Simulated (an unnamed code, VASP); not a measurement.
## Ni: VASP beside the unnamed code

Aim: how closely do two programs agree when they are given the same cell, functional and k mesh?

Main program and level: unnamed code; plane waves, with VASP 6.6.1 beside it; relaxation of cell and atoms at PBEsol.

**1. The structure**

It takes space group Fm-3m (No. 225, cubic). Conventional cell: a = 3.457 Å, b = 3.457 Å, c = 3.457 Å, α = 90.00°, β = 90.00°, γ = 90.00°. Nearest to Ni lie 12 Ni at 2.44 Å.

**2. The unnamed code: relaxation of cell and atoms, PBEsol**

The unnamed code runs on its default PAW (the set named soft_2) files.

The relaxed volume is the usual yardstick between codes: its relative difference is about their pressure difference at one cell divided by the bulk modulus.

Input file input.yaml:

```yaml
crystal:
  lattice:
    - [0.0, 1.7285774856, 1.7285774856]
    - [1.7285774856, 0.0, 1.7285774856]
    - [1.7285774856, 1.7285774856, 0.0]
  atoms:
    - { symbol: Ni, position: [0.0, 0.0, 0.0], spin: 1.0 }
hamiltonian:
  xc: pbesol
  pseudopotentials: { kind: paw }
magnetization:
  spin_polarized: true
kpoints:
  mp_grid: { grid: [16, 16, 16] }
scf:
  occupations: { method: methfessel_paxton, width: 0.15 }
relax:
  f_tol: 0.01
  max_steps: 60
  cell: { stress_tol: 0.05 }
output:
  forces: true
  stress: true
  write_density: true
  write_potential: true
  elf: true
  volumetric_format: npy
```

Launch:

```console
dft run input.yaml --threads 4 --pin off --max-ram 9216MiB --backend cpu --events-out ev --progress --plain --runs-dir out
```

Numbers of over 12 decimals in the logs are rounded to 6 here.

Output:

```text
Engine: dft, aarch64-unknown-linux-gnu
Pseudopotentials: kind: paw
Pseudopotential: Ni, paw, valence charge 18, recommended cutoff 420 eV (normal), Ni.paw
Functional definition: PBEsol
  exchange = pbesol_x
  correlation = pbesol_c
Crystal: 1 atoms, lattice volume = 10.330 Å³
Basis set: ecut = 420 eV, 181 PW (Γ), exchange–correlation on 36×36×36 points (8 copies of the dense FFT grid, shifted against one another)
Bands: 14, of which v1, the nominal top of the filled ones, is band 9 counted from 1 (8 counted from 0)
Symmetry: 48 space group operations
Space group: Fm-3m (ITA 225), of the structure as read, at distance tolerance 2.2e-5 Å
Magnetic group: BNS 225.116 (UNI 1618), of the structure as read, at distance tolerance 2.2e-5 Å
k-points: 145 of 4096
Non-local potential: Ni, projectors of the file, l = 0: 3, l = 1: 2, l = 2: 3, l = 3: 1
PAW form: soft (Blöchl's): semilocal exchange-correlation on the pseudo side does not see the compensation charge
PAW frozen core: Ni, regenerated for the run's functional, and the local potential with it (the file was generated under x = pbe(κ = 0.804, μ = 0.219515), c = pbe(β = 0.066725))
PAW one-centre angular grid: Ni, 590 points (default); XC on 64 Gauss nodes
Initial density: superposition of atomic densities (chi_scale 0.1, normalization cell)
Starting moments: Σ|m| = 1 μB on 1 of 1 site
Initial wavefunctions: pseudopotential atomic-orbital guess
Functional: x = pbesol(κ = 0.804, μ = 0.123457), c = pbesol(β = 0.046)
SCF iter   1: F=—  HF=-5804.391951 eV  |F-HF|=—  |Δ(HF+E_count)|=         —  Δρ=8.61e-2 (↑5.76e-2 ↓8.61e-2)  dr2=1.24e0  dr2_m=2.32e-2  M=0.896 μB ∫|m|=0.960 μB  β_m=0.30  ethr=3.10e-3  ⟨swp⟩=5.0  Hψ=21088  notcnv=0
Mixer restart at iter 1: flushing history
preconditioner: auto → none  [metal: Δε(μ)=0.001 eV  Ē_g=16.446 eV  σ=0.150 eV  W_gap=0.00  n_scr=0 (ndim 8)  ℏωp=36.5 eV  f_vac=0.000  D(μ)=1.34/eV (n_scr^D=14)]
SCF iter   2: F=—  HF=-5804.033719 eV  |F-HF|=—  |Δ(HF+E_count)|=   3.58e-1  Δρ=4.59e-2 (↑4.59e-2 ↓4.57e-2)  dr2=3.92e-1  dr2_m=6.46e-3  M=0.825 μB ∫|m|=0.894 μB  β_m=0.25  ethr=3.10e-3  ⟨swp⟩=2.9  Hψ=9819  notcnv=0  defer=129
SCF iter   3: F=—  HF=-5804.220884 eV  |F-HF|=—  |Δ(HF+E_count)|=   1.87e-1  Δρ=1.57e-2 (↑1.50e-2 ↓1.57e-2)  dr2=2.58e-2  dr2_m=4.72e-3  M=0.829 μB ∫|m|=0.900 μB  β_m=0.58  ethr=2.18e-3  ⟨swp⟩=2.5  Hψ=6999  notcnv=0  defer=130
SCF iter   4: F=—  HF=-5804.856152 eV  |F-HF|=—  |Δ(HF+E_count)|=         —  Δρ=4.95e-2 (↑1.40e-2 ↓4.95e-2)  dr2=9.03e-2  dr2_m=8.90e-2  M=0.636 μB ∫|m|=0.715 μB  β_m=0.58  ethr=1.43e-4  ⟨swp⟩=2.3  Hψ=8179  notcnv=0  defer=136
Mixer restart at iter 4: flushing history
SCF iter   5: F=—  HF=-5804.994196 eV  |F-HF|=—  |Δ(HF+E_count)|=   1.38e-1  Δρ=3.46e-2 (↑3.46e-2 ↓9.18e-3)  dr2=9.01e-2  dr2_m=1.87e-2  M=0.631 μB ∫|m|=0.712 μB  β_m=0.54  ethr=1.43e-4  ⟨swp⟩=2.0  Hψ=9428  notcnv=0  defer=128
SCF iter   6: F=—  HF=-5804.985433 eV  |F-HF|=—  |Δ(HF+E_count)|=   8.76e-3  Δρ=3.80e-2 (↑1.09e-2 ↓3.80e-2)  dr2=1.30e-1  dr2_m=2.03e-2  M=0.597 μB ∫|m|=0.675 μB  β_m=0.27  ethr=1.43e-4  ⟨swp⟩=2.0  Hψ=8985  notcnv=0  defer=148
SCF iter   7: F=—  HF=-5804.978202 eV  |F-HF|=—  |Δ(HF+E_count)|=   7.23e-3  Δρ=6.56e-3 (↑6.08e-3 ↓6.56e-3)  dr2=1.59e-4  dr2_m=3.74e-3  M=0.598 μB ∫|m|=0.678 μB  β_m=0.55  ethr=1.43e-4  ⟨swp⟩=2.5  Hψ=8803  notcnv=0  defer=61
SCF iter   8: F=—  HF=-5804.983040 eV  |F-HF|=—  |Δ(HF+E_count)|=   4.84e-3  Δρ=6.35e-4 (↑6.35e-4 ↓5.85e-4)  dr2=2.22e-6  dr2_m=3.34e-5  M=0.591 μB ∫|m|=0.669 μB  β_m=0.78  ethr=8.82e-7  ⟨swp⟩=2.1  Hψ=7075  notcnv=0  defer=77
SCF iter   9: F=—  HF=-5804.983034 eV  |F-HF|=—  |Δ(HF+E_count)|=   6.26e-6  Δρ=6.60e-4 (↑1.30e-4 ↓6.60e-4)  dr2=1.98e-5  dr2_m=1.37e-5  M=0.591 μB ∫|m|=0.669 μB  β_m=0.89  ethr=1.24e-8  ⟨swp⟩=2.0  Hψ=6742  notcnv=0  defer=74
SCF iter  10: F=—  HF=-5804.973871 eV  |F-HF|=—  |Δ(HF+E_count)|=         —  Δρ=8.85e-4 (↑6.00e-4 ↓8.85e-4)  dr2=4.15e-6  dr2_m=4.61e-5  M=0.587 μB ∫|m|=0.666 μB  β_m=0.89  ethr=1.24e-8  ⟨swp⟩=2.2  Hψ=6696  notcnv=0  defer=75
Mixer restart at iter 10: flushing history
iteration 10: the input's own smearing fills from here on; a Gaussian of 0.15 eV has filled iterations ahead of it
SCF iter  11: F=—  HF=-5804.973884 eV  |F-HF|=—  |Δ(HF+E_count)|=   1.29e-5  S|Δr|=    0.00e0  Δρ=2.56e-4 (↑2.56e-4 ↓1.98e-4)  dr2=1.09e-6  dr2_m=4.18e-6  M=0.586 μB ∫|m|=0.665 μB  β_m=0.94  ethr=1.24e-8  ⟨swp⟩=2.2  Hψ=5644  notcnv=0  defer=75
SCF iter  12: F=—  HF=-5804.973891 eV  |F-HF|=—  |Δ(HF+E_count)|=   6.92e-6  S|Δr|=    0.00e0  Δρ=4.28e-4 (↑2.69e-4 ↓4.28e-4)  dr2=2.65e-5  dr2_m=6.96e-7  M=0.586 μB ∫|m|=0.665 μB  β_m=0.94  ethr=6.07e-9  ⟨swp⟩=2.0  Hψ=6663  notcnv=0  defer=75
SCF iter  13: F=—  HF=-5804.973886 eV  |F-HF|=—  |Δ(HF+E_count)|=   5.44e-6  S|Δr|=    0.00e0  Δρ=1.03e-4 (↑4.32e-5 ↓1.03e-4)  dr2=1.15e-6  dr2_m=9.49e-8  M=0.586 μB ∫|m|=0.665 μB  β_m=0.97  ethr=6.07e-9  ⟨swp⟩=2.0  Hψ=6631  notcnv=0  defer=75
SCF iter  14: F=—  HF=-5804.973886 eV  |F-HF|=—  |Δ(HF+E_count)|=   2.15e-7  S|Δr|=    0.00e0  Δρ=2.12e-5 (↑7.46e-6 ↓2.12e-5)  dr2=4.42e-8  dr2_m=4.93e-9  M=0.586 μB ∫|m|=0.665 μB  β_m=0.99  ethr=5.56e-10  ⟨swp⟩=6.0  Hψ=21956  notcnv=0
SCF iter  15: F=-5804.973886 eV  HF=-5804.973886 eV  |F-HF|=2.76e-10  |Δ(HF+E_count)|=   8.75e-9  S|Δr|=    0.00e0  Δρ=1.60e-6 (↑7.18e-7 ↓1.60e-6)  dr2=2.98e-10  dr2_m=2.36e-11  M=0.586 μB ∫|m|=0.665 μB  ethr=2.46e-10  ⟨swp⟩=6.0  Hψ=18366  notcnv=0
SCF 1 converged in 15 iterations: F = -5804.973886 eV  dr2 = 2.98e-10
  greatest PAW one-centre occupation: 1.001 electrons in one spin orbital (limit 2), on the Ni atom at site 0 (counted from 0), in its partial waves of l = 1
relax step   1: F+E_penalty+E_count = -5804.97388557 eV  Δ(F+E_penalty+E_count) = +0.000e0 eV  max|allowed force component| = 0.000e0 eV/Å  Δτ_max = 0.0000 Å  P = +0.798 GPa  Ω = 10.330 Å³  (15 SCF iters, dr2 threshold 1.00e-7 eV, accepted)
[...]
relax step   2: F+E_penalty+E_count = -5804.97394316 eV  Δ(F+E_penalty+E_count) = -5.759e-5 eV  max|allowed force component| = 0.000e0 eV/Å  Δτ_max = 0.0000 Å  P = +0.416 GPa  Ω = 10.347 Å³  energy of the carried Pulay correction = -5.946e-6 eV  (5 SCF iters, dr2 threshold 1.00e-7 eV, accepted)
[...]
relax step   3: F+E_penalty+E_count = -5804.97396059 eV  Δ(F+E_penalty+E_count) = -1.743e-5 eV  max|allowed force component| = 0.000e0 eV/Å  Δτ_max = 0.0000 Å  P = +0.003 GPa  Ω = 10.365 Å³  energy of the carried Pulay correction = -1.243e-5 eV  (5 SCF iters, dr2 threshold 1.00e-7 eV, accepted)
[...]
relax step   4: F+E_penalty+E_count = -5804.97397148 eV  Δ(F+E_penalty+E_count) = -1.088e-5 eV  max|allowed force component| = 0.000e0 eV/Å  Δτ_max = 0.0000 Å  P = +0.003 GPa  Ω = 10.365 Å³  stress off target by 2.77e-3 GPa  SCF on the basis re-selected at this cell (its energy is not comparable with the rows above)  (5 SCF iters)
basis re-selected at this cell: Δ(F+E_penalty+E_count) = -1.088e-5 eV, ΔP = -0.000 GPa vs the last step (what re-selecting the basis moved, of the pressure what is left beyond the Pulay correction that the steps carried, after the strain that the cell walked since its last selection, with what the two solves' SCF thresholds leave and, on support functions, any second-order correction that the steps lacked; it is no measure of the basis error at this ecutwfc). This SCF's stress stands 2.77e-3 GPa from its target on what of the cell is left free (relax.cell.stress_tol is 5.00e-2 GPa) and its largest allowed force component is 0.00e0 eV/Å (relax.f_tol is 1.00e-2 eV/Å): [rest of the remark cut]
SCF converged after 5 iterations
Stability not checked: this state was not tested for a lower state beside it, because cold or Methfessel-Paxton smearing, or corrected tetrahedra, fill the levels in a way that the test cannot read (fill_not_monotonic; see scf.lower_state_search)
Magnetization: 0.5865 μB (9.2932 up, 8.7068 down)
Absolute magnetization: 0.6663 μB (∫|ρ↑−ρ↓|, with the PAW one-centre terms)
Spin contamination: 0.0052 ħ² per cell (⟨S²⟩ above its minimum at these occupations)
Per-site moments (μB) at R_I (Å): [(0.620561, 1.009530)]
Free energy (F): -5804.973971 eV
Harris-Foulkes:  -5804.973971 eV  (|F-HF|=3.64e-12)
Internal energy: -5804.974532 eV  (E = F + TS)
E sigma→0 (E₀):  -5804.974111 eV
Entropy (-TS):   0.000560 eV (0.560 meV/atom)
Fermi energy:    19.140360 eV
--- Per-component energies (eV) ---
  E_band       = -267.574326
  E_kinetic    = 283.307721
  E_local      = -3355.296125  (includes V_loc(G=0)·N_el)
  E_nonlocal   = 635.845033
  E_hartree    = 1400.231542
  E_xc         = -84.919822
  E_vxc        = -109.916030  (∫ρ·V_xc dr)
  E_paw        = -1594.167095  (= ΣΔE_a)
  E_vpaw       = -521.978384  (= ΣTr[D̂ρ^β])
  E_aug_tail   = 0.000475  (compensation charges beyond the density's cutoff)
  E_ewald      = -3090.173549
  E_core_change = 0.197289  (= ΣΔE_core)
  E_smearing   = 0.000560  (= −TS)
  E_closure    = -0.000000  (closes the sum)
  Σ components = -5804.973971   (vs F -5804.973971, Δ=0.00e0)
--- Forces (eV/Å), atoms counted from 1 ---
  atom   1  Ni    -0.00000000     0.00000000     0.00000000
  max |Σ_I F_I| component: 1.12e-30 eV/Å
--- Stress (GPa, compression-positive) ---
        0.002773      -0.000000      -0.000000
       -0.000000       0.002773      -0.000000
       -0.000000      -0.000000       0.002773
  P = ⅓ Tr σ = 0.0028 GPa (0.028 kbar)
--- Band table (eV; the first three rows and the last of 290) ---
  k-point 0 ↑: bands = [... 5 lower, 16.5742, 16.5742, 16.5742, 17.8454, 17.8454, 42.9679, 47.3096, 47.3096, ... 1 higher]
  k-point 1 ↑: bands = [... 5 lower, 16.5304, 16.6113, 16.6113, 17.8293, 17.8293, 42.5081, 45.4229, 46.9232, ... 1 higher]
  k-point 2 ↑: bands = [... 5 lower, 16.4149, 16.7049, 16.7049, 17.7985, 17.7985, 40.2876, 44.1656, 46.2369, ... 1 higher]
  k-point 144 ↓: bands = [... 5 lower, 16.4106, 16.4106, 18.3127, 19.5248, 27.2375, 27.2375, 29.5385, 30.7614, ... 1 higher]
--- Relaxed structure (3 steps of the walk, 3 accepted, 1 SCFs on fresh bases) ---
  F+E_penalty+E_count = -5804.97397148 eV   max|allowed force component| = 0.000e0 eV/Å   (the final SCF, on the basis selected at the relaxed cell)
  cell:  # Å, volume = 10.3650 Å³
    - [0, 1.730534, 1.730534]
    - [1.730534, 0, 1.730534]
    - [1.730534, 1.730534, 0]
  atoms:
    - { symbol: Ni, position: [0.0, 0.0, 0.0] }
```

Elapsed: 4 s, on 4 threads of Arm Neoverse V2, shared host; peak memory 0.33 GiB.

(Part 1 of 2 ends here.)

[Lines on the potential files, build, host, timing and source positions are cut from VASP's logs without a mark.]

[Logs are printed without paths, hosts, clocks, repeated set-up lines and the standing remarks that a program may print on its own settings, such as how far it seeks lower states.]

[Hosts, paths, dates, database ids (printed as entryN), source tags and the programs' standing remarks are cut or masked in the printed files.]
